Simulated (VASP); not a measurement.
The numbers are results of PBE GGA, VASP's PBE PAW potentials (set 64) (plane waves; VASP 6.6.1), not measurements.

A VASP calculation is set up with these files.

### KPOINTS
```
Automatic mesh
0
Gamma
 14 14 2
```

### POSCAR
```
Ni, (111) planes slid
1
    2.4890160000     0.0000000000     0.0000000000
   -1.2445080000     2.1555510000     0.0000000000
    1.2445080000     0.7185170000    18.2904570000
Ni
9
Direct
  0.9996755702   0.9998382851   0.0004861447
  0.5923128781   0.2961564390   0.1115306829
  0.1851976325   0.5925983163   0.2222040512
  0.7776947286   0.8888478643   0.3334574071
  0.3703040000   0.1851520000   0.4445440000
  0.9629122714   0.4814561357   0.5556315929
  0.5554103675   0.7777046837   0.6668849488
  0.1482941219   0.0741475610   0.7775583171
  0.7409314298   0.3704657149   0.8886028553
```

**INCAR**
```
LMAXMIX = 4   ! l cut-off of mixed one-centre charges
EDIFF = 1E-6   ! SCF stop (eV)
ENCUT = 400   ! plane-wave cut-off (eV)
ISMEAR = 1   ! Methfessel-Paxton
LCHARG = .FALSE.
LREAL = Auto
MAGMOM = 0.7 0.7 0.7 0.7 0.7 0.7 0.7 0.7 0.7
NELM = 100   ! most electronic steps
ALGO = Normal   ! blocked Davidson
PREC = Normal
SYMPREC = 1E-4
GGA = PE
NELMIN = 4
LASPH = .TRUE.
SIGMA = 0.1   ! width (eV)
SYSTEM = Ni, (111) planes slid
LORBIT = 11   ! lm-projected
LWAVE = .FALSE.
ISPIN = 2   ! spin-polarised
LVHAR = .TRUE.
```

POTCAR, in this order: Ni (PBE.64 set). Program: vasp_std. Read from the step before: WAVECAR.

What VASP printed:

OUTCAR:
```
 ion  position               nearest neighbor table
   1  1.000  1.000  0.000-   2 2.49   2 2.49   2 2.49   9 2.50   9 2.50   9 2.50
   2  0.592  0.296  0.112-   3 2.48   3 2.48   3 2.48   1 2.49   1 2.49   1 2.49
   3  0.185  0.593  0.222-   2 2.48   2 2.48   2 2.48   4 2.49   4 2.49   4 2.49
   4  0.778  0.889  0.333-   5 2.49   5 2.49   5 2.49   3 2.49   3 2.49   3 2.49
   5  0.370  0.185  0.445-   4 2.49   4 2.49   4 2.49   6 2.49   6 2.49   6 2.49
   6  0.963  0.481  0.556-   5 2.49   5 2.49   5 2.49   7 2.49   7 2.49   7 2.49
   7  0.555  0.778  0.667-   8 2.48   8 2.48   8 2.48   6 2.49   6 2.49   6 2.49
   8  0.148  0.074  0.778-   7 2.48   7 2.48   7 2.48   9 2.49   9 2.49   9 2.49
   9  0.741  0.370  0.889-   8 2.49   8 2.49   8 2.49   1 2.50   1 2.50   1 2.50
  LATTYP: Found a trigonal (rhomboedric) cell.
 ALAT       =    18.3468221768
 COS(alpha) =     0.9907975461
 Subroutine PRICEL returns:
 Original cell was already a primitive cell.
 Subroutine GETGRP returns: Found 12 space group operations
The static configuration has the point symmetry C_3v.
 The point group associated with its full space group is D_3d.
The dynamic configuration has the point symmetry C_3v.
The overall configuration has the point symmetry C_3v.
 Subroutine INISYM returns: Found 12 space group operations
 Subroutine IBZKPT returns following result:
 Found    106 irreducible k-points:

 Following reciprocal coordinates:
            Coordinates               Weight
  0.000000  0.000000  0.000000      1.000000
  0.071429 -0.000000 -0.000000      2.000000
  0.142857  0.000000  0.000000      2.000000
  0.214286 -0.000000  0.000000      2.000000
  0.285714  0.000000  0.000000      2.000000
  0.357143  0.000000 -0.000000      2.000000
  0.428571 -0.000000  0.000000      2.000000
  0.500000  0.000000  0.000000      3.000000
  0.000000  0.071429 -0.000000      4.000000
  0.071429  0.071429 -0.000000      4.000000
  0.142857  0.071429 -0.000000      4.000000
  0.214286  0.071429  0.000000      4.000000
  0.285714  0.071429 -0.000000      4.000000
  0.357143  0.071429 -0.000000      4.000000
...
```

### OSZICAR
```
       N       E                     dE             d eps       ncg     rms          rms(c)
DAV:   1    -0.491846739401E+02   -0.49185E+02   -0.26719E-02 30079   0.248E+00    0.162E+00
DAV:   2    -0.518726406026E+02   -0.26880E+01   -0.74402E+00 31009   0.437E+01    0.263E+01
DAV:   3    -0.493997431715E+02    0.24729E+01   -0.73906E+00 28759   0.340E+01    0.881E+00
DAV:   4    -0.491746645719E+02    0.22508E+00   -0.65149E-01 29601   0.116E+01    0.105E+00
DAV:   5    -0.491918366936E+02   -0.17172E-01   -0.14736E-01 29122   0.578E+00    0.241E+00
DAV:   6    -0.491862968205E+02    0.55399E-02   -0.12632E-01 27367   0.490E+00    0.210E+00
DAV:   7    -0.491758193188E+02    0.10478E-01   -0.37667E-02 27702   0.270E+00    0.366E-01
DAV:   8    -0.491764767608E+02   -0.65744E-03   -0.26760E-03 26767   0.457E-01    0.364E-01
DAV:   9    -0.491766003321E+02   -0.12357E-03   -0.86813E-04 31658   0.432E-01    0.255E-01
DAV:  10    -0.491764251275E+02    0.17520E-03   -0.71831E-04 35777   0.339E-01    0.535E-02
DAV:  11    -0.491764425116E+02   -0.17384E-04   -0.17295E-04 28628   0.154E-01    0.489E-02
DAV:  12    -0.491764446797E+02   -0.21681E-05   -0.24498E-05 26204   0.540E-02    0.413E-02
DAV:  13    -0.491764440340E+02    0.64571E-06   -0.76778E-06 23426   0.304E-02
   1 F= -.49176444E+02 E0= -.49175935E+02  d E =-.152800E-02  mag=     5.5546
```

### OUTCAR
```
------------------------ aborting loop because EDIFF is reached ----------------------------------------
  FORCE on cell =-STRESS in cart. coord.  units (eV):
  Direction    XX          YY          ZZ          XY          YZ          ZX
  --------------------------------------------------------------------------------------
  Total       -0.5979823     -0.5979823     -0.2329284      0.0000000      0.0000000     -0.0000000
  in kB       -9.7631148     -9.7631140     -3.8029670      0.0000000      0.0000000     -0.0000000
  external PRESSURE =      -7.7763986 kB  Pullay stress =       0.0000000 kB
  volume of cell :       98.13
      direct lattice vectors                 reciprocal lattice vectors
     2.489016000  0.000000000  0.000000000     0.401765196  0.231959253 -0.036448880
    -1.244508000  2.155551000  0.000000000     0.000000000  0.463918506 -0.018224440
     1.244508000  0.718517000 18.290457000     0.000000000  0.000000000  0.054673320
 POSITION                                       TOTAL-FORCE (eV/Angst)
 -----------------------------------------------------------------------------------
      1.24451      2.15555      0.00889        -0.000000      0.000000     -0.003711
      1.24451      0.71852      2.03995         0.000000     -0.000000      0.021728
      0.00000      1.43703      4.06421         0.000000     -0.000000      0.028536
      1.24451      2.15555      6.09909         0.000000      0.000000     -0.006757
      1.24451      0.71852      8.13091        -0.000000      0.000000     -0.000000
      2.48902      1.43703     10.16276        -0.000000     -0.000000      0.006757
      1.24451      2.15555     12.19763        -0.000000      0.000000     -0.028536
      1.24451      0.71852     14.22190        -0.000000      0.000000     -0.021728
      2.48902      1.43703     16.25295        -0.000000     -0.000000      0.003711
 -----------------------------------------------------------------------------------
    total drift:                                0.000099     -0.000131     -0.000591
  FREE ENERGIE OF THE ION-ELECTRON SYSTEM (eV)
  ---------------------------------------------------
  free  energy   TOTEN  =       -49.1764440340 eV

  energy  without entropy=      -49.1749160323  energy(sigma->0) =      -49.17593470

 total charge

# of ion       s       p       d       tot
------------------------------------------
    1        0.495   0.493   8.312   9.301
    2        0.497   0.498   8.310   9.306
    3        0.497   0.498   8.310   9.305
    4        0.497   0.495   8.311   9.303
    5        0.497   0.496   8.312   9.304
    6        0.497   0.495   8.311   9.303
    7        0.497   0.498   8.310   9.305
    8        0.497   0.498   8.310   9.306
    9        0.495   0.493   8.312   9.301
--------------------------------------------------
tot          4.470   4.465  74.799  83.733

 magnetization (x)

# of ion       s       p       d       tot
------------------------------------------
    1       -0.006  -0.025   0.675   0.644
    2       -0.006  -0.025   0.662   0.631
    3       -0.007  -0.026   0.660   0.627
    4       -0.007  -0.026   0.655   0.622
    5       -0.007  -0.026   0.657   0.623
    6       -0.007  -0.026   0.655   0.622
    7       -0.007  -0.026   0.660   0.627
    8       -0.006  -0.025   0.662   0.631
    9       -0.006  -0.025   0.675   0.644
--------------------------------------------------
tot         -0.059  -0.230   5.960   5.672
```
(Selected blocks of OUTCAR.)

The cell is a supercell, built from Ni (fcc).
